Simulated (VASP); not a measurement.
Output of a VASP run:

OUTCAR:
```
 ion  position               nearest neighbor table
   1  0.667  0.750  0.329-
   2  0.000  0.250  0.397-
   3  0.333  0.750  0.466-
   4  0.667  0.250  0.534-
   5  0.000  0.750  0.603-
   6  0.333  0.250  0.671-
  LATTYP: Found a simple orthorhombic cell.
 ALAT       =     3.6277191042
 B/A-ratio  =     1.6329933201
 C/A-ratio  =     6.8942744197
 Subroutine PRICEL returns:
 Original cell was already a primitive cell.
 Subroutine GETGRP returns: Found  4 space group operations
The static configuration has the point symmetry S_2 .
 The point group associated with its full space group is C_2h.
The dynamic configuration has the point symmetry S_2 .
 Subroutine INISYM returns: Found  4 space group operations
 Subroutine IBZKPT returns following result:
 Found     15 irreducible k-points:

 Following reciprocal coordinates:
            Coordinates               Weight
  0.000000  0.000000  0.000000      1.000000
  0.125000  0.000000  0.000000      2.000000
  0.250000  0.000000  0.000000      2.000000
  0.375000  0.000000  0.000000      2.000000
  0.500000  0.000000  0.000000      1.000000
  0.000000  0.200000  0.000000      2.000000
  0.125000  0.200000  0.000000      4.000000
  0.250000  0.200000  0.000000      4.000000
  0.375000  0.200000  0.000000      4.000000
  0.500000  0.200000  0.000000      2.000000
  0.000000  0.400000  0.000000      2.000000
  0.125000  0.400000  0.000000      4.000000
  0.250000  0.400000  0.000000      4.000000
  0.375000  0.400000  0.000000      4.000000
  0.500000  0.400000  0.000000      2.000000
   k-points           NKPTS =     15   k-points in BZ     NKDIM =     15   number of bands    NBANDS=     25
   number of dos      NEDOS =    301   number of ions     NIONS =      6
   total plane-waves  NPLWV =  68040
   dimension x,y,z NGX =    18 NGY =   30 NGZ =  126
   dimension x,y,z NGXF=    36 NGYF=   60 NGZF=  252
   ions per type =               6
   PREC   = normal    normal or accurate (medium, high low for compatibility)
   ISTART =      0    job   : 0-new  1-cont  2-samecut
   ICHARG =      2    charge: 1-file 2-atom 10-const
   ISPIN  =      1    spin polarized calculation?
   LNONCOLLINEAR =      F non collinear calculations
   LSORBIT =      F    spin-orbit coupling
   INIWAV =      1    electr: 0-lowe 1-rand  2-diag
   ENCUT  =  400.0 eV  29.40 Ry    5.42 a.u.   5.92  9.66 40.79*2*pi/ulx,y,z
   NELM   =    100;   NELMIN=  4; NELMDL= -5     # of ELM steps
   EDIFF  = 0.1E-04   stopping-criterion for ELM
   LREAL  =      F    real-space projection
   NLSPLINE    = F    spline interpolate recip. space projectors
   LMAXMIX     =    2 max onsite mixed and CHGCAR
   VOSKOWN=      0    Vosko Wilk Nusair interpolation
   EDIFFG = -.3E-01   stopping-criterion for IOM
   NSW    =     50    number of steps for IOM
   NBLOCK =      1;   KBLOCK =     50    inner block; outer block
   IBRION =      2    ionic relax: 0-MD 1-quasi-New 2-CG
   NFREE  =      1    steps in history (QN), initial steepest desc. (CG)
   ISIF   =      2    stress and relaxation
   ISYM   =      2    0-nonsym 1-usesym 2-fastsym
   TEIN   =    0.0    initial temperature
   TEBEG  =    0.0;   TEEND  =   0.0 temperature during run
   SMASS  =  -3.00    Nose mass-parameter (am)
   PSTRESS=    0.0 pullay stress
   NELECT =      42.0000    total number of electrons
   EFERMI =   0.00;   METHOD = LEGACY
   ISMEAR =     1;   SIGMA  =   0.10  broadening in eV -4-tet -1-fermi 0-gaus
   IALGO  =     38    algorithm
   LDIAG  =      T    sub-space diagonalisation (order eigenvalues)
   IMIX   =      4    mixing-type and parameters
     AMIX     =   0.40;   BMIX     =  1.00
     AMIX_MAG =   1.60;   BMIX_MAG =  1.00
     AMIN     =   0.10
   GGA     = PE    functional components
   VOSKOWN =     0    Vosko Wilk Nusair interpolation
...
```

### OSZICAR
```
...
DAV:   4    -0.722884693347E+01    0.92862E-04   -0.64403E-04   848   0.208E-01    0.807E-02
DAV:   5    -0.722886768142E+01   -0.20748E-04   -0.38644E-04   808   0.251E-01    0.202E-02
DAV:   6    -0.722886656450E+01    0.11169E-05   -0.23194E-05   551   0.415E-02
   7 F= -.72288666E+01 E0= -.72292157E+01  d E =-.154228E-01
       N       E                     dE             d eps       ncg     rms          rms(c)
DAV:   1    -0.722064191645E+01    0.82258E-02   -0.71182E+00   764   0.188E+01    0.960E-02
DAV:   2    -0.723172129025E+01   -0.11079E-01   -0.11200E-01   750   0.278E+00    0.276E-02
DAV:   3    -0.723210484226E+01   -0.38355E-03   -0.37491E-03   811   0.523E-01    0.346E-02
DAV:   4    -0.723210078875E+01    0.40535E-05   -0.16901E-04   749   0.112E-01    0.281E-02
DAV:   5    -0.723210057569E+01    0.21307E-06   -0.44892E-05   688   0.842E-02
   8 F= -.72321006E+01 E0= -.72324161E+01  d E =-.323401E-02
       N       E                     dE             d eps       ncg     rms          rms(c)
DAV:   1    -0.710608263676E+01    0.12602E+00   -0.65190E+01   764   0.598E+01    0.359E-01
DAV:   2    -0.723531054084E+01   -0.12923E+00   -0.13159E+00   750   0.926E+00    0.947E-02
DAV:   3    -0.723994240725E+01   -0.46319E-02   -0.45998E-02   806   0.191E+00    0.120E-01
DAV:   4    -0.723989685574E+01    0.45552E-04   -0.20622E-03   827   0.396E-01    0.963E-02
DAV:   5    -0.723974747302E+01    0.14938E-03   -0.48194E-04   845   0.281E-01    0.310E-02
DAV:   6    -0.723975356938E+01   -0.60964E-05   -0.64819E-05   730   0.698E-02
   9 F= -.72397536E+01 E0= -.72399176E+01  d E =-.108870E-01
       N       E                     dE             d eps       ncg     rms          rms(c)
DAV:   1    -0.648227029490E+01    0.75748E+00   -0.27885E+02   764   0.142E+02    0.793E-01
DAV:   2    -0.722473170778E+01   -0.74246E+00   -0.75095E+00   774   0.231E+01    0.205E-01
DAV:   3    -0.724721649175E+01   -0.22485E-01   -0.21768E-01   951   0.421E+00    0.272E-01
DAV:   4    -0.724654026233E+01    0.67623E-03   -0.23925E-03   836   0.459E-01    0.216E-01
DAV:   5    -0.724608010815E+01    0.46015E-03   -0.16775E-03   860   0.544E-01    0.821E-02
DAV:   6    -0.724617727034E+01   -0.97162E-04   -0.49204E-04  1011   0.236E-01    0.362E-02
DAV:   7    -0.724618912466E+01   -0.11854E-04   -0.43403E-05   544   0.431E-02    0.391E-02
DAV:   8    -0.724619917742E+01   -0.10053E-04   -0.55393E-05   762   0.108E-01    0.121E-02
DAV:   9    -0.724622520192E+01   -0.26024E-04   -0.18369E-05   516   0.486E-02    0.483E-03
DAV:  10    -0.724625310198E+01   -0.27900E-04   -0.15287E-05   504   0.232E-02    0.128E-02
DAV:  11    -0.724625978293E+01   -0.66810E-05   -0.74427E-06   478   0.369E-02
  10 F= -.72462598E+01 E0= -.72461241E+01  d E =-.173932E-01
       N       E                     dE             d eps       ncg     rms          rms(c)
DAV:   1    -0.721966660798E+01    0.26586E-01   -0.16759E+01   764   0.258E+01    0.175E-01
DAV:   2    -0.724897315934E+01   -0.29307E-01   -0.29865E-01   758   0.390E+00    0.445E-02
DAV:   3    -0.724999066777E+01   -0.10175E-02   -0.10165E-02   781   0.791E-01    0.556E-02
DAV:   4    -0.724998232073E+01    0.83470E-05   -0.45422E-04   774   0.168E-01    0.439E-02
DAV:   5    -0.724996054950E+01    0.21771E-04   -0.99856E-05   650   0.137E-01    0.118E-02
DAV:   6    -0.724996506987E+01   -0.45204E-05   -0.18287E-05   575   0.399E-02
  11 F= -.72499651E+01 E0= -.72497570E+01  d E =-.370529E-02
```

### OUTCAR
```
------------------------ aborting loop because EDIFF is reached ----------------------------------------
  FORCE on cell =-STRESS in cart. coord.  units (eV):
  Direction    XX          YY          ZZ          XY          YZ          ZX
  --------------------------------------------------------------------------------------
  Total       -0.2325638     -0.1159811     -0.1655903      0.0000000      0.0000000     -0.0838264
  in kB       -0.6932323     -0.3457195     -0.4935958      0.0000000      0.0000000     -0.2498720
  external PRESSURE =      -0.5108492 kB  Pullay stress =       0.0000000 kB
  volume of cell :      537.49
      direct lattice vectors                 reciprocal lattice vectors
     3.627719104  0.000000000  0.000000000     0.275655301  0.000000000  0.000000000
     0.000000000  5.924041064  0.000000000     0.000000000  0.168803691  0.000000000
     0.000000000  0.000000000 25.010491022     0.000000000  0.000000000  0.039983221
 POSITION                                       TOTAL-FORCE (eV/Angst)
 -----------------------------------------------------------------------------------
      2.23652      4.44303      8.47954         0.006386      0.000000     -0.012002
      0.22449      1.48101      9.85296         0.001229     -0.000000     -0.015906
      1.12572      4.44303     11.76670        -0.027785     -0.000000      0.004550
      2.50199      1.48101     13.24379         0.027785      0.000000     -0.004550
      3.40323      4.44303     15.15753        -0.001229      0.000000      0.015906
      1.39120      1.48101     16.53095        -0.006386      0.000000      0.012002
 -----------------------------------------------------------------------------------
    total drift:                                0.000000      0.000000      0.000000
  FREE ENERGIE OF THE ION-ELECTRON SYSTEM (eV)
  ---------------------------------------------------
  free  energy   TOTEN  =        -7.2499650699 eV

  energy  without entropy=       -7.2493409381  energy(sigma->0) =       -7.24975703

 reached required accuracy - stopping structural energy minimisation
```
(Selected blocks of OUTCAR.)

### POSCAR
```
Na(211) slab
1
    3.6277191042    -0.0000000000    -0.0000000000
    0.0000000000     5.9240410642    -0.0000000000
    0.0000000000    -0.0000000000    25.0104910219
Na
6
Direct
  0.6666670000   0.7500000000   0.3290590000
  1.0000000000   0.2500000000   0.3974360000
  0.3333330000   0.7500000000   0.4658120000
  0.6666670000   0.2500000000   0.5341880000
  0.0000000000   0.7500000000   0.6025640000
  0.3333330000   0.2500000000   0.6709410000
```

Q: Write an INCAR and KPOINTS that could have produced this output.

A: Several could match; the one computed here: the input of the run itself, PBE GGA, plane waves, VASP's PBE PAW potentials (set 64).

**INCAR**
```
# general
SYSTEM = Na(211) slab
PREC   = Normal
ENCUT  = 400
LREAL  = .False.
LASPH  = .True.   # aspherical one-centre terms

# electronic loop
EDIFF  = 1E-5   # SCF stop (eV)
NELM   = 100
NELMIN = 4
ALGO   = Normal   # blocked Davidson

# smearing
ISMEAR = 1   # Methfessel-Paxton
SIGMA  = 0.1   # width (eV)

# functional
GGA    = PE

# ions
IBRION = 2
NSW    = 50
ISIF   = 2   # forces and stress, cell fixed
EDIFFG = -0.03

# output
LWAVE  = .True.
LCHARG = .False.

# other
LDIPOL = .True.
IDIPOL = 3
DIPOL  = 0.5 0.5 0.5
```

KPOINTS:
```
Automatic
0
G
8 5 1
0 0 0
```

POTCAR, in this order: Na_pv (PBE.64 set). Program: vasp_std.

The cell is a thin slab with vacuum, built from Na (bcc): (211) face.
